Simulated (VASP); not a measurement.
Here is the system:

```xyz
1
Lattice="0.0000 2.1016 2.1016 2.0706 0.0000 2.1016 2.0706 2.1016 0.0000" Properties=species:S:1:pos:R:3 pbc="T T T"
Ag     0.0000     0.0000     0.0000
```

Calculation: PBE GGA, VASP's PBE PAW potentials (set 64) (plane waves; VASP). Numerical set-up: 480 eV cut-off, 14×14×14 Γ-centred mesh, first-order Methfessel-Paxton smearing of 0.10 eV, potentials Ag.

**Question.** Give the stress tensor in GPa (positive for a compressed cell).

**Answer.** 
```
-1.86   0.00   0.00
 0.00  -2.15   0.00
 0.00   0.00  -2.15
```
The pressure is its mean diagonal, -2.06 GPa.

The compound is Ag in the fcc structure. This cell was strained or had an atom moved on purpose.
